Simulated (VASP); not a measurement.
Computed with PBE GGA, VASP's PBE PAW potentials (set 64) (plane waves; VASP 6.6.1).

The input files of a VASP run:

File KPOINTS:
```
kpoints
0
gamma
  3 3 1
0 0 0
```

### INCAR
```
SYSTEM  =  CdSe(110) slab
PREC  =  Normal; ENCUT  =  400; LREAL  =  Auto
LASPH  =  T
EDIFF  =  1E-6; NELM  =  100; NELMIN  =  4
ALGO  =  Normal; LMAXMIX  =  4
ISMEAR  =  0; SIGMA  =  0.05
GGA  =  PE
LWAVE  =  F; LCHARG  =  F; LORBIT  =  11
LVHAR  =  T
DIPOL  =  0.5 0.5 0.5
LDIPOL  =  T; IDIPOL  =  3
```

File POSCAR:
```
CdSe(110) slab
1
    7.6122514660     0.0000000000     0.0000000000
    0.0000000000     7.1547723670     0.0000000000
    0.0000000000     0.0000000000    26.3185103678
Cd Se
10 10
Direct
  0.1139526845   0.0319141124   0.3528937027
  0.8860473155   0.5319141124   0.3528937027
  0.6723016182   0.9861725745   0.4141271488
  0.3276983818   0.4861725745   0.4141271488
  0.1691882395   0.9914060442   0.5000000000
  0.8308117605   0.4914060442   0.5000000000
  0.6723016182   0.9861725745   0.5858728512
  0.3276983818   0.4861725745   0.5858728512
  0.1139526845   0.0319141124   0.6471062973
  0.8860473155   0.5319141124   0.6471062973
  0.1817455173   0.3757751206   0.3274163398
  0.8182544827   0.8757751206   0.3274163398
  0.6656000821   0.3660641123   0.4167326107
  0.3343999179   0.8660641123   0.4167326107
  0.1670893309   0.3687421161   0.5000000000
  0.8329106691   0.8687421161   0.5000000000
  0.6656000821   0.3660641123   0.5832673893
  0.3343999179   0.8660641123   0.5832673893
  0.1817455173   0.3757751206   0.6725836602
  0.8182544827   0.8757751206   0.6725836602
```

POTCAR, in this order: Cd Se (PBE.64 set). Program: vasp_std. Read from the step before: WAVECAR.

The resulting files:

### OSZICAR
```
       N       E                     dE             d eps       ncg     rms          rms(c)
DAV:   1    -0.533441028941E+02   -0.53344E+02   -0.64266E-06   744   0.687E-03    0.303E-03
DAV:   2    -0.533441029131E+02   -0.18999E-07   -0.65998E-07   632   0.388E-03    0.122E-03
DAV:   3    -0.533441029347E+02   -0.21624E-07   -0.21426E-07   540   0.108E-03    0.645E-04
DAV:   4    -0.533441029283E+02    0.64010E-08   -0.51297E-08   504   0.549E-04
   1 F= -.53344103E+02 E0= -.53344103E+02  d E =-.169584E-11
```

**OUTCAR**
```
------------------------ aborting loop because EDIFF is reached ----------------------------------------
  FORCE on cell =-STRESS in cart. coord.  units (eV):
  Direction    XX          YY          ZZ          XY          YZ          ZX
  --------------------------------------------------------------------------------------
  Total       -2.3170317     -1.8906991     -0.7395988      0.0000000      0.0000000      0.0000000
  in kB       -2.5898362     -2.1133078     -0.8266783      0.0000000      0.0000000      0.0000000
  external PRESSURE =      -1.8432741 kB  Pullay stress =       0.0000000 kB
  volume of cell :     1433.41
      direct lattice vectors                 reciprocal lattice vectors
     7.612251466  0.000000000  0.000000000     0.131367179  0.000000000  0.000000000
     0.000000000  7.154772367  0.000000000     0.000000000  0.139766851  0.000000000
     0.000000000  0.000000000 26.318510368     0.000000000  0.000000000  0.037996071
 POSITION                                       TOTAL-FORCE (eV/Angst)
 -----------------------------------------------------------------------------------
      0.86744      0.22834      9.28764        -0.015536      0.012024      0.013277
      6.74481      3.80572      9.28764         0.015536      0.012024      0.013277
      5.11773      7.05584     10.89921        -0.014356      0.006523     -0.022479
      2.49452      3.47845     10.89921         0.014356      0.006523     -0.022479
      1.28790      7.09328     13.15926         0.009770     -0.012408      0.000000
      6.32435      3.51590     13.15926        -0.009770     -0.012408      0.000000
      5.11773      7.05584     15.41930        -0.014356      0.006523      0.022479
      2.49452      3.47845     15.41930         0.014356      0.006523      0.022479
      0.86744      0.22834     17.03087        -0.015536      0.012024     -0.013277
      6.74481      3.80572     17.03087         0.015536      0.012024     -0.013277
      1.38349      2.68859      8.61711        -0.002632     -0.012978      0.003522
      6.22876      6.26597      8.61711         0.002632     -0.012978      0.003522
      5.06672      2.61911     10.96778        -0.009653      0.004114     -0.022158
      2.54554      6.19649     10.96778         0.009653      0.004114     -0.022158
      1.27193      2.63827     13.15926         0.007848     -0.006959      0.000000
      6.34033      6.21565     13.15926        -0.007848     -0.006959      0.000000
      5.06672      2.61911     15.35073        -0.009653      0.004114      0.022158
      2.54554      6.19649     15.35073         0.009653      0.004114      0.022158
      1.38349      2.68859     17.70140        -0.002632     -0.012978     -0.003522
      6.22876      6.26597     17.70140         0.002632     -0.012978     -0.003522
 -----------------------------------------------------------------------------------
    total drift:                                0.000000      0.029292      0.000015
  FREE ENERGIE OF THE ION-ELECTRON SYSTEM (eV)
  ---------------------------------------------------
  free  energy   TOTEN  =       -53.3441029283 eV

  energy  without entropy=      -53.3441029283  energy(sigma->0) =      -53.34410293

 total charge

# of ion       s       p       d       tot
------------------------------------------
    1        0.478   0.266   9.540  10.284
    2        0.478   0.266   9.540  10.284
    3        0.436   0.279   9.550  10.265
    4        0.436   0.279   9.550  10.265
    5        0.436   0.285   9.549  10.270
    6        0.436   0.285   9.549  10.270
    7        0.436   0.279   9.550  10.265
    8        0.436   0.279   9.550  10.265
    9        0.478   0.266   9.540  10.284
   10        0.478   0.266   9.540  10.284
   11        1.462   2.325   0.019   3.807
   12        1.462   2.325   0.019   3.807
   13        1.447   2.364   0.018   3.829
   14        1.447   2.364   0.018   3.829
   15        1.447   2.362   0.018   3.826
   16        1.447   2.362   0.018   3.826
   17        1.447   2.364   0.018   3.829
   18        1.447   2.364   0.018   3.829
   19        1.462   2.325   0.019   3.807
   20        1.462   2.325   0.019   3.807
--------------------------------------------------
tot         19.059  26.230  95.645 140.934
```
(Selected blocks of OUTCAR.)

The cell is a thin slab with vacuum, built from CdSe (wurtzite): (110) face.
